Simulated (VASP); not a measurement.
A convergence study with VASP on Sn (beta): one setting is varied, all else stays as given below, so the limit is that of these other settings. The cell's lengths are 1 % over those of the tabulated start and one atom is moved, so it is off equilibrium.

```xyz
2
Lattice="-2.9442 2.9442 1.6059 2.9442 -2.9442 1.6059 2.9442 2.9442 -1.6059" Properties=species:S:1:pos:R:3 pbc="T T T"
Sn     2.9442     0.0000     0.8030
Sn     0.0606     0.0000     0.0000
```

Method: PBE GGA, VASP's PBE PAW potentials (set 64) (plane waves; VASP). The tightest run used: 1000 eV cut-off, 14×14×14 Γ-centred mesh, first-order Methfessel-Paxton smearing of 0.10 eV, potentials Sn_d.

Task: The settings run are ENCUT = 150; ENCUT = 200; ENCUT = 250; ENCUT = 300; ENCUT = 350; ENCUT = 400; ENCUT = 450; ENCUT = 500; ENCUT = 550; ENCUT = 600; ENCUT = 650; ENCUT = 700; ENCUT = 750; ENCUT = 800; ENCUT = 850; ENCUT = 1000. From which on does the stress (every component) stay within 0.2 GPa of the tightest run?

Result: From ENCUT = 400 on: it is off by 0.08 there and by no more than 0.2 in any finer run, while ENCUT = 350 is off by 0.43.
| setting | E (eV/atom) | pressure (GPa) | largest force (eV/Å) | plane waves | difference judged (GPa) |
|---|---|---|---|---|---|
| ENCUT = 150 | 0.0792 | -235.92 | 0.049 | 245 | 237.54 |
| ENCUT = 200 | -3.6902 | -17.32 | 0.199 | 378 | 18.42 |
| ENCUT = 250 | -3.7983 | 0.81 | 0.206 | 510 | 0.24 |
| ENCUT = 300 | -3.7977 | 0.60 | 0.205 | 673 | 0.46 |
| ENCUT = 350 | -3.7967 | 0.62 | 0.206 | 841 | 0.43 |
| ENCUT = 400 | -3.7980 | 0.98 | 0.206 | 1037 | 0.08 |
| ENCUT = 450 | -3.7982 | 1.05 | 0.206 | 1226 | 0.00 |
| ENCUT = 500 | -3.7980 | 1.00 | 0.206 | 1438 | 0.05 |
| ENCUT = 550 | -3.7979 | 1.01 | 0.206 | 1660 | 0.05 |
| ENCUT = 600 | -3.7980 | 1.04 | 0.206 | 1900 | 0.01 |
| ENCUT = 650 | -3.7980 | 1.05 | 0.206 | 2127 | 0.00 |
| ENCUT = 700 | -3.7980 | 1.05 | 0.206 | 2375 | 0.00 |
| ENCUT = 750 | -3.7980 | 1.04 | 0.206 | 2627 | 0.01 |
| ENCUT = 800 | -3.7980 | 1.05 | 0.206 | 2907 | 0.01 |
| ENCUT = 850 | -3.7980 | 1.05 | 0.206 | 3159 | 0.00 |
| ENCUT = 1000 | -3.7979 | 1.05 | 0.206 | 4033 | 0.00 |

Left out are rungs that failed or repeat a setting and relaxations that didn't move; long series are thinned to 24 rows.

The compound is Sn in the beta structure. The cell was not relaxed at this level, it is distorted from the ideal structure.
